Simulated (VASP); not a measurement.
Computed with PBEsol GGA, VASP's PBE PAW potentials (set 64) (plane waves; VASP 6.6.1).

Gaps are without spin-orbit coupling.

| Property | Result |
|---|---|
| volume per atom | 18.23 Å³/atom |
| band gap (over mesh and band path) | 7.04 eV |
| smallest direct gap (over mesh and band path) | 7.06 eV |

Which relaxed crystal gives these values?
A) BAs, F-43m (216)
B) MnHO2, Cm (8)
C) CsCaF3, Pm-3m (221)
D) GaAs, P6_3mc (186)

C, CsCaF3, Pm-3m (221)
